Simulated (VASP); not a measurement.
VASP runs on MnSb (NiAs type) share one base input (PBE GGA, plane waves, VASP's PBE PAW potentials (set 64)) and change the settings named in each case.

### POSCAR
```
MnSb
4.130
  0.5000000000  -0.8660254237   0.0000000000
  0.5000000000   0.8660254237   0.0000000000
  0.0000000000   0.0000000000   1.4019370460
Mn Sb
2 2
Cart
  0.0000000000   0.0000000000   0.7009685230
  0.0000000000   0.0000000000   0.0000000000
  0.5000000000   0.2886757186   0.3504842615
  0.5000000000  -0.2886757186   1.0514527845
```

KPOINTS:
```
Automatic mesh
0
Gamma
8 8 5
0 0 0
```

### INCAR
```
# general
SYSTEM =MnSb
PREC   =Accurate
ENCUT  =400
LREAL  =F
LASPH  =T

# electronic loop
EDIFF  =1E-6
NELM   =100   # most electronic steps
ALGO   =Normal   # blocked Davidson
LMAXMIX=4   # l cut-off of mixed one-centre charges

# smearing
ISMEAR =1   # Methfessel-Paxton
SIGMA  =0.1   # width (eV)

# functional
GGA    =PE   # PBE

# spin
ISPIN  =2
MAGMOM =3.6 3.6 0.0 0.0

# ions
ISIF   =2   # forces and stress, cell fixed

# output
LWAVE  =F
LCHARG =F
LORBIT =10
```

POTCAR, in this order: Mn_pv Sb (PBE.64 set). Program: vasp_std.

| change | E(σ→0) (eV/atom) | pressure (GPa) | plane waves |
|---|---|---|---|
| base run | -6.5789 | -3.12 | 1585 |
| ENCUT = 250 | -6.5474 | -10.67 | 795 |
| ENCUT = 350 | -6.5807 | -2.89 | 1296 |
| ENCUT = 500 | -6.5794 | -2.72 | 2191 |
| ENCUT = 550 | -6.5795 | -2.67 | 2525 |
| ENCUT = 700 | -6.5795 | -2.70 | 3631 |
| ENCUT = 750 | -6.5795 | -2.68 | 4007 |
 The moments were started parallel, and other spin orders were not tried in this run. Unless said otherwise, spin-orbit coupling is left out, though it shifts the bands of the heavy elements here.

Left out are runs that ran out of time, are held back, or changed the cell or the kind of run, fixed moments of cells without a moment, rows past the twelfth, gaps on odd meshes, pressures of charged cells and columns that move by less than the noise.

The compound is MnSb in the NiAs type structure. The cell was not relaxed at this level.
